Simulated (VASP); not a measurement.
OSZICAR of a VASP run on Si:

OSZICAR:
```
       N       E                     dE             d eps       ncg     rms          rms(c)
DAV:   1     0.106666128173E+03    0.10667E+03   -0.76754E+03   256   0.983E+02
DAV:   2    -0.236246342748E+02   -0.13029E+03   -0.12871E+03   384   0.173E+02
DAV:   3    -0.305812246299E+02   -0.69566E+01   -0.68567E+01   304   0.459E+01
DAV:   4    -0.307889271027E+02   -0.20770E+00   -0.20763E+00   448   0.928E+00
DAV:   5    -0.307910467534E+02   -0.21197E-02   -0.21196E-02   392   0.970E-01    0.798E+00
DAV:   6    -0.302669495693E+02    0.52410E+00   -0.81715E-01   352   0.369E+00    0.471E+00
DAV:   7    -0.300774064389E+02    0.18954E+00   -0.60185E-01   336   0.379E+00    0.707E-01
DAV:   8    -0.300786808884E+02   -0.12744E-02   -0.35698E-02   376   0.118E+00    0.301E-01
DAV:   9    -0.300782545240E+02    0.42636E-03   -0.52366E-03   336   0.436E-01    0.137E-01
DAV:  10    -0.300782723038E+02   -0.17780E-04   -0.13251E-03   392   0.206E-01    0.773E-02
DAV:  11    -0.300781764607E+02    0.95843E-04   -0.34878E-04   352   0.923E-02    0.338E-02
DAV:  12    -0.300781092270E+02    0.67234E-04   -0.34819E-04   368   0.787E-02    0.184E-02
DAV:  13    -0.300782321965E+02   -0.12297E-03   -0.10027E-04   320   0.433E-02    0.998E-03
DAV:  14    -0.300782479678E+02   -0.15771E-04   -0.14081E-05   304   0.160E-02    0.822E-03
DAV:  15    -0.300783096205E+02   -0.61653E-04   -0.14059E-05   256   0.165E-02    0.410E-03
DAV:  16    -0.300783431501E+02   -0.33530E-04   -0.41071E-06   288   0.737E-03    0.427E-03
DAV:  17    -0.300783998473E+02   -0.56697E-04   -0.38831E-06   248   0.886E-03    0.214E-03
DAV:  18    -0.300784266797E+02   -0.26832E-04   -0.16174E-06   216   0.504E-03    0.123E-03
DAV:  19    -0.300784381731E+02   -0.11493E-04   -0.73813E-07   200   0.309E-03    0.748E-04
DAV:  20    -0.300784413908E+02   -0.32177E-05   -0.16262E-07   160   0.170E-03
   1 F= -.30078441E+02 E0= -.30076965E+02  d E =-.300784E+02
       N       E                     dE             d eps       ncg     rms          rms(c)
DAV:   1    -0.301301417462E+02   -0.51704E-01   -0.96932E-01   296   0.563E+00    0.407E-01
DAV:   2    -0.301336946091E+02   -0.35529E-02   -0.47857E-02   376   0.133E+00    0.178E-01
DAV:   3    -0.301332857351E+02    0.40887E-03   -0.27918E-03   400   0.316E-01    0.933E-02
DAV:   4    -0.301332160533E+02    0.69682E-04   -0.59431E-04   384   0.142E-01    0.265E-02
DAV:   5    -0.301332289954E+02   -0.12942E-04   -0.77304E-05   336   0.535E-02    0.137E-02
DAV:   6    -0.301332277254E+02    0.12700E-05   -0.43044E-06   168   0.149E-02
   2 F= -.30133228E+02 E0= -.30133000E+02  d E =-.547863E-01
       N       E                     dE             d eps       ncg     rms          rms(c)
DAV:   1    -0.301384908286E+02   -0.52618E-02   -0.14693E-01   288   0.218E+00    0.147E-01
DAV:   2    -0.301390090709E+02   -0.51824E-03   -0.78327E-03   384   0.525E-01    0.579E-02
DAV:   3    -0.301390019497E+02    0.71211E-05   -0.42711E-04   392   0.119E-01    0.341E-02
DAV:   4    -0.301389994341E+02    0.25156E-05   -0.42454E-05   360   0.428E-02
   3 F= -.30138999E+02 E0= -.30139192E+02  d E =-.605580E-01
       N       E                     dE             d eps       ncg     rms          rms(c)
DAV:   1    -0.301391053007E+02   -0.10335E-03   -0.46232E-03   288   0.387E-01    0.263E-02
DAV:   2    -0.301391223836E+02   -0.17083E-04   -0.24123E-04   368   0.918E-02    0.111E-02
DAV:   3    -0.301391237890E+02   -0.14054E-05   -0.96259E-06   216   0.210E-02    0.604E-03
DAV:   4    -0.301391260786E+02   -0.22896E-05   -0.30901E-06   184   0.137E-02
   4 F= -.30139126E+02 E0= -.30139403E+02  d E =-.606847E-01
       N       E                     dE             d eps       ncg     rms          rms(c)
DAV:   1    -0.301421459739E+02   -0.30222E-02   -0.36719E-02   304   0.123E+00    0.975E-02
DAV:   2    -0.301422187156E+02   -0.72742E-04   -0.24682E-03   416   0.296E-01    0.428E-02
DAV:   3    -0.301422179697E+02    0.74593E-06   -0.12903E-04   352   0.678E-02    0.194E-02
DAV:   4    -0.301422140890E+02    0.38807E-05   -0.68988E-06   272   0.179E-02
   5 F= -.30142214E+02 E0= -.30142171E+02  d E =-.308801E-02
       N       E                     dE             d eps       ncg     rms          rms(c)
DAV:   1    -0.301427936818E+02   -0.57571E-03   -0.16693E-02   312   0.830E-01    0.674E-02
DAV:   2    -0.301428303016E+02   -0.36620E-04   -0.11545E-03   416   0.201E-01    0.288E-02
DAV:   3    -0.301428303775E+02   -0.75851E-07   -0.59116E-05   344   0.459E-02    0.132E-02
DAV:   4    -0.301428287475E+02    0.16300E-05   -0.34062E-06   240   0.126E-02
   6 F= -.30142829E+02 E0= -.30142600E+02  d E =-.370267E-02
```

Question: Which electronic solver shows in the log?

Answer: It is blocked Davidson (ALGO = Normal, or the opening steps of other solvers). The INCAR had ALGO = Normal.

Question: Can the final energy be trusted as converged?

Answer: The run converged. It stopped with EDIFF = 1E-5, NELM = 100, NSW = 70 and EDIFFG = -0.03 after 6 ionic steps (PBE GGA, plane waves, VASP's PBE PAW potentials (set 64)).

The cell is a thin slab with vacuum, built from Si (diamond).
